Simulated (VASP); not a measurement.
These are PBE GGA, VASP's PBE PAW potentials (set 64) (plane waves; VASP) values and carry that method's errors.

A VASP calculation is set up with these files.

File KPOINTS:
```
Automatic mesh
0
Gamma
13 13 13
0 0 0
```

INCAR:
```
LCHARG = .False.
LMAXMIX = 6   ! l cut-off of mixed one-centre charges
GGA = PE
LWAVE = .False.
LASPH = .True.   ! aspherical one-centre terms
LREAL = .False.   ! projection in real space or not
ALGO = Normal
SIGMA = 0.1   ! width (eV)
NELM = 100
ISIF = 2   ! forces and stress, cell fixed
SYSTEM = HfN
PREC = Accurate
EDIFF = 1E-6   ! SCF stop (eV)
ENCUT = 520   ! plane-wave cut-off (eV)
ISMEAR = 1
```

File POSCAR:
```
HfN
1
    0.0000000000     2.3169080000     2.2209960000
    2.2507920000     0.0000000000     2.2209960000
    2.2507920000     2.3169080000     0.0000000000
Hf N
1 1
Direct
  0.0000000000   0.0000000000   0.0000000000
  0.4782770000   0.5217230000   0.5217230000
```

POTCAR, in this order: Hf_pv N (PBE.64 set). Program: vasp_std.

The run wrote:

File OSZICAR:
```
       N       E                     dE             d eps       ncg     rms          rms(c)
DAV:   1     0.385058412461E+02    0.38506E+02   -0.82955E+03  7546   0.128E+03
DAV:   2    -0.224564299916E+02   -0.60962E+02   -0.57653E+02  9966   0.254E+02
DAV:   3    -0.246675469047E+02   -0.22111E+01   -0.21880E+01  9681   0.420E+01
DAV:   4    -0.246863278097E+02   -0.18781E-01   -0.18711E-01  8953   0.389E+00
DAV:   5    -0.246866425637E+02   -0.31475E-03   -0.31369E-03  9930   0.356E-01    0.498E+01
DAV:   6    -0.217483769271E+02    0.29383E+01   -0.15592E+01  8807   0.283E+01    0.413E+01
DAV:   7    -0.216872323393E+02    0.61145E-01   -0.69277E-01  8815   0.770E+00    0.264E+01
DAV:   8    -0.216747398098E+02    0.12493E-01   -0.12520E-01  9103   0.338E+00    0.617E+00
DAV:   9    -0.216647725626E+02    0.99672E-02   -0.55059E-02  9094   0.167E+00    0.157E+00
DAV:  10    -0.216643398965E+02    0.43267E-03   -0.21371E-03  8931   0.430E-01    0.354E-01
DAV:  11    -0.216643491951E+02   -0.92986E-05   -0.20382E-04  9461   0.132E-01    0.668E-02
DAV:  12    -0.216643451746E+02    0.40205E-05   -0.16229E-05  8981   0.373E-02    0.314E-02
DAV:  13    -0.216643448507E+02    0.32392E-06   -0.64052E-07  5006   0.901E-03
   1 F= -.21664345E+02 E0= -.21664309E+02  d E =-.107910E-03
```

OUTCAR:
```
------------------------ aborting loop because EDIFF is reached ----------------------------------------
  FORCE on cell =-STRESS in cart. coord.  units (eV):
  Direction    XX          YY          ZZ          XY          YZ          ZX
  --------------------------------------------------------------------------------------
  Total        1.2258333     -1.2023468      1.6755167      0.0000000      0.0000000      0.0000000
  in kB       84.7852073    -83.1607543    115.8877210      0.0000000      0.0000000      0.0000000
  external PRESSURE =      39.1707247 kB  Pullay stress =       0.0000000 kB
  volume of cell :       23.16
      direct lattice vectors                 reciprocal lattice vectors
     0.000000000  2.316908000  2.220996000    -0.222144028  0.215804857  0.225124224
     2.250792000  0.000000000  2.220996000     0.222144028 -0.215804857  0.225124224
     2.250792000  2.316908000  0.000000000     0.222144028  0.215804857 -0.225124224
 POSITION                                       TOTAL-FORCE (eV/Angst)
 -----------------------------------------------------------------------------------
      0.00000      0.00000      0.00000         1.198991      0.000000      0.000000
      2.34858      2.31691      2.22100        -1.198991      0.000000      0.000000
 -----------------------------------------------------------------------------------
    total drift:                               -0.000059      0.000000      0.000000
  FREE ENERGIE OF THE ION-ELECTRON SYSTEM (eV)
  ---------------------------------------------------
  free  energy   TOTEN  =       -21.6643448507 eV

  energy  without entropy=      -21.6642369407  energy(sigma->0) =      -21.66430888
```
(Selected blocks of OUTCAR.)

The compound is HfN in the rock salt structure. The cell was not relaxed at this level, atoms are displaced from their ideal sites. The electron count is odd and the run is not spin-polarised, which forces a metal.
